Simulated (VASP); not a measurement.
**A VASP study of Selenium (optB86b-vdW): structure first, properties next**

Aim: relax Selenium, then compute properties on the relaxed cell. The steps: relaxing cell and atoms (optB86b-vdW), second relaxation, single point with fields (optB86b-vdW), band structure (optB86b-vdW), density of states (optB86b-vdW), optical spectrum (optB86b-vdW) and field gradients at the nuclei (optB86b-vdW). Left out of this account: 1 further run (relaxation: it shows nothing beyond the runs told). The start is a cell from a database of measured crystal structures.

Main program and level: VASP 6.6.1; optB86b-vdW; plane waves and PAW (Se).

**1. The starting structure**

Before any relaxation, the start is as follows. The structure is trigonal, space group P3_121 (No. 152). Conventional cell: a = 4.366 Å, b = 4.366 Å, c = 4.954 Å, α = 90.00°, β = 90.00°, γ = 120.00°. Nearest to Se lie 2 Se at 2.37 Å.

As a file:

```cif
data_structure
_symmetry_space_group_name_H-M 'P 1'
_symmetry_Int_Tables_number 1
_cell_length_a 4.3662
_cell_length_b 4.3662
_cell_length_c 4.9536
_cell_angle_alpha 90.000
_cell_angle_beta 90.000
_cell_angle_gamma 120.000
_cell_volume 81.78
loop_
_atom_site_label
_atom_site_type_symbol
_atom_site_fract_x
_atom_site_fract_y
_atom_site_fract_z
_atom_site_occupancy
Se1 Se 0.22540 0.00000 0.33333 1
Se2 Se 0.00000 0.22540 0.66667 1
Se3 Se 0.77460 0.77460 0.00000 1
```

**2. Relaxing cell and atoms (optB86b-vdW)**

The start need not lie at this functional's minimum. ISIF = 3 frees volume, shape and positions, and EDIFFG sets the threshold on forces and stress at which the search stops. optB86b-vdW pairs nonlocal correlation with a less repulsive exchange of B86b form. LUSE_VDW switches on a nonlocal correlation term for dispersion.

Contents of INCAR:

```
SYSTEM = Se
PREC = Accurate
ENCUT = 400
EDIFF = 1E-06
NELM = 100
ISMEAR = 0
SIGMA = 0.05
LREAL = .FALSE.
ALGO = Normal
GGA = MK
AGGAC = 0
LUSE_VDW = .TRUE.
PARAM1 = 0.1234
PARAM2 = 1
LASPH = .TRUE.
NBANDS = 15
LORBIT = 11
LWAVE = .FALSE.
LCHARG = .FALSE.
KPAR = 2
IBRION = 2
NSW = 60
ISIF = 3
EDIFFG = -0.01
```

Contents of POSCAR:

```
Se
1.0
    4.3662000000      0.0000000000      0.0000000000
   -2.1831000000      3.7812401180      0.0000000000
    0.0000000000      0.0000000000      4.9536000000
Se
3
Direct
    0.2254000000      0.0000000000      0.3333333333
    0.0000000000      0.2254000000      0.6666666667
    0.7746000000      0.7746000000      0.0000000000
```

Contents of KPOINTS:

```
Automatic mesh
0
Gamma
5 5 4
0 0 0
```

The projector-augmented-wave data sets are Se (PBE family, release 64).

Run with:

```sh
$ mpirun -np 2 vasp_std
```

Log:

```text
[banner, memory and clock lines left out]
running    2 mpi-ranks, on    1 nodes
 distrk:  each k-point on    1 cores,    2 groups
 distr:  one band on    1 cores,    1 groups

 POSCAR found type information on POSCAR Se
 POSCAR found :  1 types and       3 ions
|                                                                             |
|               ----> ADVICE to this user running VASP <----                  |
|                                                                             |
|     You have switched on vdW-DFT.                                           |
|     This routine was written and supplied by Jiri Klimes. We recommend      |
|     that you carefully read and cite the following publications:            |
|       J. Klimes, D.R. Bowler, A. Michelides                                 |
|          J. Phys.: Cond Matt. 22 022201 (2010)                              |
|       J. Klimes, D.R. Bowler, A. Michelides                                 |
|          Phys. Rev. B. 83, 195131 (2011)                                    |
|     and references therein.                                                 |
|                                                                             |

|                                                                             |
|               ----> ADVICE to this user running VASP <----                  |
|                                                                             |
|     You enforced a specific xc type in the INCAR file but a different       |
|     [... a line on the potential file left out ...]
|     I HOPE YOU KNOW WHAT YOU ARE DOING!                                     |
|                                                                             |

 LDA part: xc-table for (Slater+PW92), standard interpolation
 POSCAR, INCAR and KPOINTS ok, starting setup
 FFT: planning ... GRIDC
 FFT: planning ... GRID_SOFT
 FFT: planning ... GRID
 WAVECAR not read
 entering main loop
       N       E                     dE             d eps       ncg     rms          rms(c)
DAV:   1     0.766446625614E+02    0.76645E+02   -0.61006E+03   510   0.799E+02
DAV:   2    -0.128363212477E+01   -0.77928E+02   -0.73700E+02   672   0.150E+02
DAV:   3    -0.584953906924E+01   -0.45659E+01   -0.45472E+01   559   0.413E+01
DAV:   4    -0.588272920809E+01   -0.33190E-01   -0.33175E-01   706   0.418E+00
DAV:   5    -0.588296332331E+01   -0.23412E-03   -0.23410E-03   594   0.343E-01    0.685E+00
DAV:   6    -0.581723549182E+01    0.65728E-01   -0.42118E-02   587   0.132E+00    0.425E+00
DAV:   7    -0.579699814828E+01    0.20237E-01   -0.84110E-02   594   0.183E+00    0.217E-01
DAV:   8    -0.579625191402E+01    0.74623E-03   -0.98951E-03   559   0.645E-01    0.111E-01
DAV:   9    -0.579634967814E+01   -0.97764E-04   -0.33585E-04   706   0.123E-01    0.359E-02
DAV:  10    -0.579638869412E+01   -0.39016E-04   -0.50632E-05   580   0.544E-02    0.782E-03
DAV:  11    -0.579639103370E+01   -0.23396E-05   -0.70037E-06   671   0.168E-02    0.433E-03
DAV:  12    -0.579639072639E+01    0.30731E-06   -0.15181E-06   437   0.832E-03
   1 F= -.57963907E+01 E0= -.57963907E+01  d E =-.579639E+01
 curvature:   0.00 expect dE= 0.000E+00 dE for cont linesearch  0.000E+00
 trial: gam= 0.00000 g(F)=  0.563E-01 g(S)=  0.628E-01 ort = 0.000E+00 (trialstep = 0.100E+01)
 search vector abs. value=  0.119E+00
 bond charge predicted
       N       E                     dE             d eps       ncg     rms          rms(c)
DAV:   1    -0.586838175115E+01   -0.71991E-01   -0.51770E+00   510   0.127E+01    0.168E+00
DAV:   2    -0.583267007124E+01    0.35712E-01   -0.26145E-01   650   0.306E+00    0.104E+00
DAV:   3    -0.580776201757E+01    0.24908E-01   -0.59852E-02   566   0.127E+00    0.189E-01
DAV:   4    -0.580769031103E+01    0.71707E-04   -0.10513E-03   671   0.208E-01    0.113E-01
DAV:   5    -0.580771118550E+01   -0.20874E-04   -0.10361E-04   629   0.734E-02    0.192E-02
DAV:   6    -0.580771589644E+01   -0.47109E-05   -0.65951E-06   671   0.168E-02    0.730E-03
DAV:   7    -0.580771672816E+01   -0.83172E-06   -0.45731E-07   451   0.480E-03
   2 F= -.58077167E+01 E0= -.58077167E+01  d E =-.113260E-01
[... from here on, the cycles between the ionic steps are left out ...]
   3 F= -.58277907E+01 E0= -.58277907E+01  d E =-.314000E-01
   4 F= -.58369179E+01 E0= -.58369179E+01  d E =-.912717E-02
   5 F= -.58594606E+01 E0= -.58594606E+01  d E =-.316699E-01
   6 F= -.58723335E+01 E0= -.58723335E+01  d E =-.445428E-01
   7 F= -.58742004E+01 E0= -.58742004E+01  d E =-.464097E-01
   8 F= -.58753705E+01 E0= -.58753705E+01  d E =-.117011E-02
   9 F= -.58771057E+01 E0= -.58771057E+01  d E =-.290524E-02
  10 F= -.58771050E+01 E0= -.58771050E+01  d E =-.290460E-02
  11 F= -.58771472E+01 E0= -.58771472E+01  d E =-.422054E-04
 trial-energy change:   -0.000042  1 .order   -0.000043   -0.000058   -0.000028
 step:   2.0948(harm=  2.0948)  dis= 0.00247  next Energy=    -5.877161 (dE=-0.562E-04)
 bond charge predicted
       N       E                     dE             d eps       ncg     rms          rms(c)
DAV:   1    -0.587726235681E+01   -0.11485E-03   -0.69394E-03   510   0.461E-01    0.510E-02
DAV:   2    -0.587719492553E+01    0.67431E-04   -0.30485E-04   678   0.107E-01    0.287E-02
DAV:   3    -0.587716314541E+01    0.31780E-04   -0.67036E-05   538   0.425E-02    0.879E-03
DAV:   4    -0.587716194642E+01    0.11990E-05   -0.47198E-06   685   0.122E-02    0.473E-03
DAV:   5    -0.587716167600E+01    0.27042E-06   -0.22754E-07   262   0.329E-03
  12 F= -.58771617E+01 E0= -.58771617E+01  d E =-.566645E-04
 curvature:  -2.73 expect dE=-0.194E-04 dE for cont linesearch -0.808E-07
 trial: gam=-0.16909 g(F)=  0.112E-06 g(S)=  0.700E-05 ort = 0.203E-05 (trialstep = 0.129E+01)
 search vector abs. value=  0.104E-04
 reached required accuracy - stopping structural energy minimisation
```

The job ended after 3 min (2 MPI ranks of Intel Xeon 6975P-C (Granite Rapids), shared host; peak memory 0.65 GiB; 5.9 min of CPU time).

The logs omit lines about the potential files and the build; timing stands in the text.

From OUTCAR (step 2):

```text
ion  position               nearest neighbor table
   1  0.225  0.000  0.333-   3 2.37   2 2.37
   2  0.000  0.225  0.667-   3 2.37   1 2.37
   3  0.775  0.775  0.000-   2 2.37   1 2.37

  LATTYP: Found a hexagonal cell.
 ALAT       =     4.3662000000
 C/A-ratio  =     1.1345334616

 Subroutine GETGRP returns: Found  6 space group operations
 (whereof  2 operations were pure point group operations)

The static configuration has the point symmetry C_2 .
 The point group associated with its full space group is D_3 .

 Found     17 irreducible k-points:

   k-points           NKPTS =     17   k-points in BZ     NKDIM =     17   number of bands    NBANDS=     15

   dimension x,y,z NGX =    28 NGY =   28 NGZ =   32
   dimension x,y,z NGXF=    56 NGYF=   56 NGZF=   64

   ENCUT  =  400.0 eV  29.40 Ry    5.42 a.u.   7.12  7.12  8.08*2*pi/ulx,y,z

   NELECT =      18.0000    total number of electrons

 k-points in reciprocal lattice and weights: Automatic mesh
   0.00000000  0.00000000  0.00000000       0.010
   0.20000000 -0.00000000  0.00000000       0.060
   0.40000000 -0.00000000  0.00000000       0.060
   0.20000000  0.20000000  0.00000000       0.060
   0.40000000  0.20000000  0.00000000       0.060
   0.00000000  0.00000000  0.25000000       0.020
   0.20000000 -0.00000000  0.25000000       0.060
   0.00000000  0.20000000  0.25000000       0.060
   0.40000000 -0.00000000  0.25000000       0.060
[...]
0.20000000  0.20000000  0.50000000       0.060
   0.40000000  0.20000000  0.50000000       0.060

 average (electrostatic) potential at core
       1 -55.5892       2 -55.5892       3 -55.5893

 E-fermi :   3.5493

 k-point     1 :       0.0000    0.0000    0.0000
  band No.  band energies     occupation
    ...
      5      -0.1078      2.00000
      6      -0.1078      2.00000
      7       1.4980      2.00000
      8       1.4980      2.00000
      9       2.8044      2.00000
     10       4.7210      0.00000
     11       4.7210      0.00000
     12       5.3192      0.00000
     13       9.7451      0.00000
     14       9.7451      0.00000
    ...

 k-point     2 :       0.2000   -0.0000    0.0000
  band No.  band energies     occupation
    ...
      5      -0.7834      2.00000
      6      -0.2147      2.00000
      7       1.6983      2.00000
      8       2.0749      2.00000
      9       2.5347      2.00000
     10       4.6650      0.00000
     11       4.7702      0.00000
     12       5.5022      0.00000
     13       9.1337      0.00000
     14       9.7304      0.00000
    ...

 k-point     3 :       0.4000   -0.0000    0.0000
  band No.  band energies     occupation
    ...
      5      -1.3978      2.00000
      6      -0.4714      2.00000
      7       0.3876      2.00000
      8       1.8875      2.00000
      9       2.3667      2.00000
     10       4.7633      0.00000
     11       5.0108      0.00000
     12       7.0168      0.00000
     13       8.0555      0.00000
     14      11.1495      0.00000
    ...

Total vdW correction in eV:      2.8823076

  Total       -0.0023699     -0.0023699     -0.0205975      0.0000000     -0.0000000      0.0000000
  in kB       -0.0501439     -0.0501439     -0.4358168      0.0000000     -0.0000000      0.0000000
  external PRESSURE =      -0.1787015 kB  Pullay stress =       0.0000000 kB

  energy-cutoff  :      400.00
  volume of cell :       75.72
      direct lattice vectors                 reciprocal lattice vectors
     4.114175870 -0.000000000  0.000000000     0.243062045  0.140331937  0.000000000
    -2.057087935  3.562980819 -0.000000000     0.000000000  0.280663874  0.000000000
    -0.000000000 -0.000000000  5.165637160    -0.000000000  0.000000000  0.193586961

 POSITION                                       TOTAL-FORCE (eV/Angst)
 -----------------------------------------------------------------------------------
      1.01146     -0.00000      1.72188        -0.000878     -0.000000     -0.000000
      3.60845      0.87595      3.44376         0.000439     -0.000761      0.000000
      1.55136      2.68703     -0.00000         0.000439      0.000761     -0.000000
 -----------------------------------------------------------------------------------
    total drift:                                0.000001      0.000001     -0.000000

  FREE ENERGIE OF THE ION-ELECTRON SYSTEM (eV)
  ---------------------------------------------------
  free  energy   TOTEN  =        -5.8771616760 eV

  energy  without entropy=       -5.8771616760  energy(sigma->0) =       -5.87716168

Total vdW correction in eV:      2.8823131

 reached required accuracy - stopping structural energy minimisation

 total charge
# of ion       s       p       d       tot
------------------------------------------
    1        1.525   2.134   0.051   3.710
    2        1.525   2.134   0.051   3.710
    3        1.525   2.134   0.051   3.710
--------------------------------------------------
tot          4.574   6.401   0.154  11.129

[... 3 further parts left out ...]
```

The gap is read on the k-mesh alone, so it is an upper bound where the band edges lie off the mesh. The PAW data sets were made with PBE, which is usual practice but a small mismatch for other functionals. The run keeps the 6 symmetry operations of its start, so it cannot find a distortion of lower symmetry.

The steps of the relaxation:

| step | energy less that of the first step (eV) | largest force (eV/Å) | pressure (GPa) | volume (Å³) |
| --- | --- | --- | --- | --- |
| 1 | 0.0000 | 0.6236 | 1.92 | 81.78 |
| 2 | -0.0113 | 0.2555 | -2.52 | 85.70 |
| 3 | -0.0314 | 0.1036 | -0.68 | 83.90 |
| 4 | -0.0405 | 0.1022 | -0.61 | 82.93 |
| 5 | -0.0631 | 0.1083 | -0.26 | 80.04 |
| 6 | -0.0759 | 0.1414 | 1.15 | 74.34 |
| 7 | -0.0778 | 0.1339 | 0.70 | 75.80 |
| 8 | -0.0790 | 0.0841 | -0.62 | 76.05 |
| 9 | -0.0807 | 0.0071 | -0.05 | 75.94 |
| 10 | -0.0807 | 0.0046 | -0.07 | 75.94 |
| 11 | -0.0808 | 0.0018 | -0.04 | 75.83 |
| 12 | -0.0808 | 0.0009 | -0.02 | 75.72 |

| conventional cell, symmetrised | before | after | change |
| --- | --- | --- | --- |
| a (Å) | 4.366 | 4.114 | -5.8 % |
| b (Å) | 4.366 | 4.114 | -5.8 % |
| c (Å) | 4.954 | 5.166 | +4.3 % |
| volume (Å³/atom) | 27.26 | 25.24 | -7.4 % |

The atoms that moved most (Å, as changes of fractional coordinates times the final cell):

| atom | dx | dy | dz | length |
| --- | --- | --- | --- | --- |
| Se2 | -0.042 | 0.073 | 0.000 | 0.084 |
| Se1 | 0.084 | 0.000 | 0.000 | 0.084 |
| Se3 | -0.042 | -0.073 | 0.000 | 0.084 |

Final coordinates:

```cif
data_structure
_symmetry_space_group_name_H-M 'P 1'
_symmetry_Int_Tables_number 1
_cell_length_a 4.1142
_cell_length_b 4.1142
_cell_length_c 5.1656
_cell_angle_alpha 90.000
_cell_angle_beta 90.000
_cell_angle_gamma 120.000
_cell_volume 75.72
loop_
_atom_site_label
_atom_site_type_symbol
_atom_site_fract_x
_atom_site_fract_y
_atom_site_fract_z
_atom_site_occupancy
Se1 Se 0.24585 0.00000 0.33333 1
Se2 Se 0.00000 0.24585 0.66667 1
Se3 Se 0.75415 0.75415 0.00000 1
```

A gap read on the k-mesh alone can miss the band edges.

Numbers from this step:

* electrons: 18
* bands: 15
* irreducible k-points: 17
* symmetry operations: 6
* free energy (TOTEN): -5.877 eV
* Fermi energy: 3.549 eV
* pressure: -0.01787 GPa
* metallic: no
* valence top at k: 0.4, 0.2, 0.5
* conduction bottom at k: 0, 0, 0.5
* least direct gap at k: 0.4, 0.2, 0.5
* SCF cycles over all ionic steps: 76
* gap on the k-mesh: 0.9388 eV
* least direct gap on the k-mesh: 0.9741 eV

It ends with a largest force of 0.001 eV/Å and a pressure of -0.02 GPa. The volume lies -7.4 % from that of the database's start, which holds the thermal and zero-point expansion of its experiment.

(Continued in part 2 of 4.)

[Lines on the potential files, build, host, timing and source positions are cut from VASP's logs without a mark.]

[Logs are printed without paths, hosts, clocks, repeated set-up lines and the standing remarks that a program may print on its own settings, such as how far it seeks lower states.]

[Hosts, paths, dates, database ids (printed as entryN), source tags and the programs' standing remarks are cut or masked in the printed files.]

[A measured line is paired with the nearest computed mode of its activity, which favours agreement.]

[In band tables of VASP the shares of atoms and orbitals are scaled to a sum of 1 inside the atoms' spheres.]
